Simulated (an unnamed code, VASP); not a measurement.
# Cross-check of Nb (Nb(100)) between VASP and the unnamed code, part 2 of 2

Wanted: the spread between two codes on one cell, functional and k mesh. The structure shown is the end of the VASP relaxation below.

VASP 6.6.1 and the unnamed code.

So far: Starting point; VASP: relaxation, RPBE.

In doubt: too few empty bands were carried, so the values of those runs are not to be relied on.

## 3. The unnamed code: single point, RPBE

Level of this step: the unnamed code beside VASP: Kohn-Sham DFT, plane waves, RPBE (unnamed code).

The unnamed code runs on its default PAW (the set named soft_2) files.

The same cell, functional, mesh and smearing now go to the unnamed code, which takes its cutoff from its data sets.

The input, input.yaml:

```yaml
crystal:
  lattice:
    - [6.6796824, 0.0, 0.0]
    - [0.0, 6.6796824, 0.0]
    - [0.0, 0.0, 20.0097618]
  atoms:
    - { symbol: Nb, position: [0.25, 0.25, 0.37481706] }
    - { symbol: Nb, position: [0.75, 0.25, 0.37481706] }
    - { symbol: Nb, position: [0.25, 0.75, 0.37481706] }
    - { symbol: Nb, position: [0.75, 0.75, 0.37481706] }
    - { symbol: Nb, position: [0.0, 0.0, 0.45827235] }
    - { symbol: Nb, position: [0.5, 0.0, 0.45827235] }
    - { symbol: Nb, position: [0.0, 0.5, 0.45827235] }
    - { symbol: Nb, position: [0.5, 0.5, 0.45827235] }
    - { symbol: Nb, position: [0.25, 0.25, 0.54076874] }
    - { symbol: Nb, position: [0.75, 0.25, 0.54076874] }
    - { symbol: Nb, position: [0.25, 0.75, 0.54076874] }
    - { symbol: Nb, position: [0.75, 0.75, 0.54076874] }
    - { symbol: Nb, position: [0.0, 0.0, 0.61663145] }
    - { symbol: Nb, position: [0.5, 0.0, 0.61663145] }
    - { symbol: Nb, position: [0.0, 0.5, 0.61663145] }
    - { symbol: Nb, position: [0.5, 0.5, 0.61663145] }
hamiltonian:
  xc: rpbe
  pseudopotentials: { kind: paw }
kpoints:
  mp_grid: { grid: [4, 4, 1] }
scf:
  occupations: { method: methfessel_paxton, width: 0.15 }
  n_extra_bands: 8
efield:
  axis: 3
  dipole_correction: true
  ramp_width: 0.04
output:
  forces: true
  eigenvalues: true
```

Started as:

```
$ dft run input.yaml --threads 4 --pin off --max-ram 9216MiB --backend cpu --events-out ev --progress --plain --runs-dir out
```

Numbers of over 12 decimals in the logs are rounded to 6 here.

What it wrote:

```text
scf.n_extra_bands = 8 over 104 filled bands (N_el = 208.0): the run solves 112 bands
Engine: dft, aarch64-unknown-linux-gnu
Pseudopotentials: kind: paw
Pseudopotential: Nb, paw, valence charge 13, recommended cutoff 420 eV (normal), Nb.paw
Functional definition: RPBE
  parameter kappa = 0.804
  parameter beta = 0.066725
  exchange = rpbe_x(kappa = kappa, mu = beta*pi^2/3)
  correlation = pbe_c(beta = beta)
Crystal: 16 atoms, lattice volume = 892.799 Å³
Basis set: ecut = 420 eV, 17363 PW (Γ), exchange–correlation on 90×90×270 points (8 copies of the dense FFT grid, shifted against one another)
Bands: 112, of which v1, the nominal top of the filled ones, is band 104 counted from 1 (103 counted from 0)
Symmetry: 32 space group operations
Space group: P4mm (ITA 99), of the structure as read, at distance tolerance 9.6e-5 Å
k-points: 6 of 16
Non-local potential: Nb, projectors of the file, l = 0: 3, l = 1: 2, l = 2: 2, l = 3: 1
PAW form: soft (Blöchl's): semilocal exchange-correlation on the pseudo side does not see the compensation charge
PAW frozen core: Nb, regenerated for the run's functional, and the local potential with it (the file was generated under x = pbe(κ = 0.804, μ = 0.219515), c = pbe(β = 0.066725))
PAW one-centre angular grid: Nb, 590 points (default); XC on 64 Gauss nodes
Initial density: superposition of atomic densities (neutral atoms: chi_scale 0, normalization atom), corrected by the library's trained network
Initial wavefunctions: pseudopotential atomic-orbital guess
Functional: x = rpbe, c = pbe(β = 0.066725)
SCF iter   1: F=—  HF=-72933.380772 eV  |F-HF|=—  |Δ(HF+E_count)|=         —  Δρ=6.75e-3  dr2=1.99e0  ethr=1.77e-3  p=-0.010 e·Å  D=-2.09e-3 V/Å  ΔV_dip=0.04 eV  dr2_dipole=9.87e-4  V_vac-E_F(+/−)=3.61/3.57 eV  ⟨swp⟩=8.3  Hψ=3180  notcnv=0
efield: sawtooth ramp at fractional position 0.9757 (placed from the atoms, in the widest stretch of the axis that holds none; the zero of the levels goes with the place), width 0.0400; the density the first Hamiltonian is built on has a dipole p = -0.010 e·Å; the dipole correction subtracts the counter field D = -2.09e-3 V/Å, which shifts the + side's vacuum level by +0.04 eV against the − side's; the planar-averaged density in the ramp window peaks in size at 4.1e-5 e/Å³
preconditioner: auto → LDOS  [metal: Δε(μ)=0.037 eV  Ē_g=2.133 eV  σ=0.150 eV  W_gap=0.20  n_scr=160 (ndim 8)  ℏωp=11.1 eV  f_vac=0.561  D(μ)=34.07/eV (n_scr^D=268)  β→1.0]
SCF iter   2: F=—  HF=-72933.321651 eV  |F-HF|=—  |Δ(HF+E_count)|=   5.91e-2  S|Δr|=    0.00e0  Δρ=3.43e-3  dr2=6.89e-1  ethr=9.57e-4  p=0.022 e·Å  D=4.52e-3 V/Å  ΔV_dip=-0.09 eV  dr2_dipole=2.79e-2  V_vac-E_F(+/−)=3.35/3.44 eV  ⟨swp⟩=2.0  Hψ=1080  notcnv=0
SCF iter   3: F=—  HF=-72933.284876 eV  |F-HF|=—  |Δ(HF+E_count)|=   3.68e-2  S|Δr|=    0.00e0  Δρ=1.13e-3  dr2=4.28e-2  ethr=3.31e-4  p=0.018 e·Å  D=3.58e-3 V/Å  ΔV_dip=-0.07 eV  dr2_dipole=1.09e-3  V_vac-E_F(+/−)=3.41/3.48 eV  ⟨swp⟩=2.0  Hψ=910  notcnv=0
SCF iter   4: F=—  HF=-72933.283967 eV  |F-HF|=—  |Δ(HF+E_count)|=   9.08e-4  S|Δr|=    0.00e0  Δρ=2.93e-4  dr2=3.26e-3  ethr=2.06e-5  p=0.025 e·Å  D=5.11e-3 V/Å  ΔV_dip=-0.10 eV  dr2_dipole=5.54e-4  V_vac-E_F(+/−)=3.40/3.50 eV  ⟨swp⟩=2.0  Hψ=909  notcnv=0
SCF iter   5: F=—  HF=-72933.284235 eV  |F-HF|=—  |Δ(HF+E_count)|=   2.67e-4  S|Δr|=    0.00e0  Δρ=1.49e-4  dr2=1.04e-3  ethr=1.57e-6  p=0.029 e·Å  D=5.92e-3 V/Å  ΔV_dip=-0.12 eV  dr2_dipole=2.23e-4  V_vac-E_F(+/−)=3.40/3.52 eV  ⟨swp⟩=2.5  Hψ=954  notcnv=0
SCF iter   6: F=—  HF=-72933.284217 eV  |F-HF|=—  |Δ(HF+E_count)|=   1.80e-5  S|Δr|=    0.00e0  Δρ=4.71e-5  dr2=7.15e-5  ethr=5.00e-7  p=0.031 e·Å  D=6.25e-3 V/Å  ΔV_dip=-0.13 eV  dr2_dipole=5.08e-6  V_vac-E_F(+/−)=3.41/3.53 eV  ⟨swp⟩=2.3  Hψ=839  notcnv=0
SCF iter   7: F=—  HF=-72933.284172 eV  |F-HF|=—  |Δ(HF+E_count)|=   4.53e-5  S|Δr|=    0.00e0  Δρ=1.75e-5  dr2=5.82e-6  ethr=3.44e-8  p=0.032 e·Å  D=6.47e-3 V/Å  ΔV_dip=-0.13 eV  dr2_dipole=5.93e-7  V_vac-E_F(+/−)=3.41/3.54 eV  ⟨swp⟩=2.8  Hψ=979  notcnv=0
SCF iter   8: F=—  HF=-72933.284174 eV  |F-HF|=—  |Δ(HF+E_count)|=   2.00e-6  S|Δr|=    0.00e0  Δρ=6.98e-6  dr2=7.73e-7  ethr=2.80e-9  p=0.032 e·Å  D=6.51e-3 V/Å  ΔV_dip=-0.13 eV  dr2_dipole=2.69e-9  V_vac-E_F(+/−)=3.41/3.54 eV  ⟨swp⟩=2.8  Hψ=1210  notcnv=0
SCF iter   9: F=—  HF=-72933.284174 eV  |F-HF|=—  |Δ(HF+E_count)|=   4.69e-7  S|Δr|=    0.00e0  Δρ=2.51e-6  dr2=1.26e-7  ethr=3.72e-10  p=0.032 e·Å  D=6.53e-3 V/Å  ΔV_dip=-0.13 eV  dr2_dipole=4.62e-9  V_vac-E_F(+/−)=3.41/3.54 eV  ⟨swp⟩=3.5  Hψ=1376  notcnv=0
SCF iter  10: F=-72933.284174 eV  HF=-72933.284174 eV  |F-HF|=8.02e-9  |Δ(HF+E_count)|=   1.40e-8  S|Δr|=    0.00e0  Δρ=1.01e-6  dr2=1.65e-8  ethr=4.81e-11  p=0.032 e·Å  D=6.54e-3 V/Å  ΔV_dip=-0.13 eV  dr2_dipole=1.24e-12  V_vac-E_F(+/−)=3.41/3.54 eV  ⟨swp⟩=5.8  Hψ=2346  notcnv=0
WARN: the bands leave out some 8.895e-3 electrons a cell, over the threshold 1e-3 (by scf.eigensolver.empty_state_threshold): the first level above them, at 3.9572 eV, would hold -2.814e-2 of 2 at k-index 5, k = (-0.5000, -0.5000, 0.0000) — raise scf.n_extra_bands (try 125 bands in all)
SCF 1 converged in 10 iterations: F = -72933.284174 eV  dr2 = 1.65e-8
  greatest PAW one-centre occupation: 0.999 electrons in one spin orbital (limit 2), on the Nb atom at site 7 (counted from 0), in its partial waves of l = 0
SCF converged after 10 iterations
Stability not checked: this state was not tested for a lower state beside it, because cold or Methfessel-Paxton smearing, or corrected tetrahedra, fill the levels in a way that the test cannot read (fill_not_monotonic; see scf.lower_state_search)
Free energy (F): -72933.284174 eV
Harris-Foulkes:  -72933.284174 eV  (|F-HF|=8.02e-9)
Internal energy: -72933.271448 eV  (E = F + TS)
E sigma→0 (E₀):  -72933.280993 eV
Entropy (-TS):   -0.012726 eV (-0.795 meV/atom)
Fermi energy:    3.685785 eV
Dipole field:    D = 0.006542 V/Å  (p = 0.032276 e·Å, saw-weighted, corrected)
Work function:   Φ+ = 3.4093 eV   Φ− = 3.5402 eV
Levels:          The Fermi level and band energies are counted from a zero that moves with the ramp; work functions are not
--- Per-component energies (eV) ---
  E_band       = -4098.820387
  E_kinetic    = 6267.532007
  E_local      = -146786.538808  (includes V_loc(G=0)·N_el)
  E_nonlocal   = 1911.156405
  E_hartree    = 69795.241370
  E_xc         = -2787.896379
  E_vxc        = -3372.522945  (∫ρ·V_xc dr)
  E_paw        = -49280.401205  (= ΣΔE_a)
  E_vpaw       = -1708.859042  (= ΣTr[D̂ρ^β])
  E_aug_tail   = 0.000110  (compensation charges beyond the density's cutoff)
  E_efield     = 0.000106  (sawtooth field / dipole correction)
  E_vefield    = -0.051468  (∫n·V_field dr)
  E_ewald      = 47949.009800
  E_core_change = -1.374853  (= ΣΔE_core)
  E_smearing   = -0.012726  (= −TS)
  E_closure    = 0.000000  (closes the sum)
  Σ components = -72933.284174   (vs F -72933.284174, Δ=0.00e0)
--- Forces (eV/Å), atoms counted from 1 ---
  atom   1  Nb     0.00000000    -0.00000000     0.85065186
  atom   2  Nb     0.00000000    -0.00000000     0.85065186
  atom   3  Nb     0.00000000    -0.00000000     0.85065186
  atom   4  Nb     0.00000000     0.00000000     0.85065186
  atom   5  Nb     0.00000000    -0.00000000    -0.69027937
  atom   6  Nb    -0.00000000    -0.00000000    -0.69027937
  atom   7  Nb     0.00000000     0.00000000    -0.69027937
  atom   8  Nb     0.00000000    -0.00000000    -0.69027937
  atom   9  Nb    -0.00000000     0.00000000    -0.00573668
  atom  10  Nb    -0.00000000     0.00000000    -0.00573668
  atom  11  Nb    -0.00000000    -0.00000000    -0.00573668
  atom  12  Nb    -0.00000000     0.00000000    -0.00573668
  atom  13  Nb    -0.00000000     0.00000000    -0.15461053
  atom  14  Nb    -0.00000000    -0.00000000    -0.15461053
  atom  15  Nb    -0.00000000     0.00000000    -0.15461053
  atom  16  Nb    -0.00000000    -0.00000000    -0.15461053
  max |Σ_I F_I| component: 1.01e-4 eV/Å
--- Band table (eV; the first three rows and the last of 6) ---
  k-point 0: bands = [... 100 lower, 3.6700, 3.6700, 3.7114, 3.7114, 3.7229, 3.7229, 3.7814, 3.7814, ... 4 higher]
  k-point 1: bands = [... 100 lower, 3.5380, 3.5782, 3.6680, 3.6749, 3.7206, 3.7682, 3.9058, 4.0676, ... 4 higher]
  k-point 2: bands = [... 100 lower, 3.3018, 3.3018, 3.5018, 3.5018, 3.8184, 3.8184, 3.9292, 3.9292, ... 4 higher]
  k-point 5: bands = [... 100 lower, 2.8807, 2.8807, 2.8807, 2.8807, 3.6157, 3.6157, 3.6157, 3.6157, ... 4 higher]
```

Elapsed: 31 s, on 4 threads of Arm Neoverse N1, shared host; peak memory 2 GiB; 2 min of CPU time.

The column dr2 measures how far the density is from self-consistency, as an energy; F and HF (Harris–Foulkes) agree once it is small.

## 4. Differences

Known differences besides the potentials themselves: the data sets hold 208 valence electrons in the unnamed code (default PAW (the set named soft_2) files) and 176 in VASP; the cutoff is 420 eV in the unnamed code and 440 eV in VASP (PREC = Normal, projectors in real space); the unnamed code makes its cores anew for this functional, VASP keeps those of its PBE data sets; the unnamed code's log warns that its bands leave out some electrons. Total energies have different zeros and are not compared.

Forces on 10 of the 16 atoms, those with the largest forces and the largest differences (eV/Å; atoms numbered as in POSCAR):

| atom | unnamed code x, y, z | VASP x, y, z |
| --- | --- | --- |
| Nb1 | 0.000, 0.000, 0.851 | 0.000, 0.000, 0.740 |
| Nb2 | 0.000, 0.000, 0.851 | 0.000, 0.000, 0.740 |
| Nb3 | 0.000, 0.000, 0.851 | 0.000, 0.000, 0.740 |
| Nb4 | 0.000, 0.000, 0.851 | 0.000, 0.000, 0.740 |
| Nb5 | 0.000, 0.000, -0.690 | 0.000, 0.000, -0.737 |
| Nb6 | 0.000, 0.000, -0.690 | 0.000, 0.000, -0.737 |
| Nb7 | 0.000, 0.000, -0.690 | 0.000, 0.000, -0.737 |
| Nb13 | 0.000, 0.000, -0.155 | 0.000, 0.000, -0.012 |
| Nb14 | 0.000, 0.000, -0.155 | 0.000, 0.000, -0.012 |
| Nb15 | 0.000, 0.000, -0.155 | 0.000, 0.000, -0.012 |

The forces differ by 54 meV/Å r.m.s., which is 17.9 % of the r.m.s. force of 0.30 eV/Å (both taken over all components, held atoms included). VASP's last cycles still show a density residual of 1e-02, so its state may not be settled.

## 5. Other set-ups

Further runs change the set-up of one program: the unnamed code's method, potentials or start, or VASP's data sets, cutoff or form of LDA. The table gives the unnamed code less VASP for each quantity, since a change that brings one quantity closer may part another.

| run | r.m.s. force difference (meV/Å) |
| --- | --- |
| as above | 54 |
| cores kept as stored | 55 |
| unnamed code's larger PAW set (cutoff 770 eV) | 54 |

Wall times of the further runs, in the table's order: the unnamed code 32 s and the unnamed code 1.9 min, on 4 threads of Arm Neoverse N1, shared host.

## 6. Results

```yaml
r_m_s_force_difference_single_point_rpbe: 18 % of the r.m.s. force
```

In words: The r.m.s. force difference is 18 % of the r.m.s. force (single point, RPBE), beyond the 3 % picked in this series as the mark of a large difference. For single point, RPBE, no further run moves any of the tabulated differences by more than a quarter of its size. 1 further run of this series is not shown here. How closely two codes agree says nothing of how well the functional describes the real material.

[Lines on the potential files, build, host, timing and source positions are cut from VASP's logs without a mark.]

[Logs are printed without paths, hosts, clocks, repeated set-up lines and the standing remarks that a program may print on its own settings, such as how far it seeks lower states.]

[Hosts, paths, dates, database ids (printed as entryN), source tags and the programs' standing remarks are cut or masked in the printed files.]

[The remark on too few empty bands rests on warnings of the unnamed-code runs; the VASP runs of these pairs gave none.]
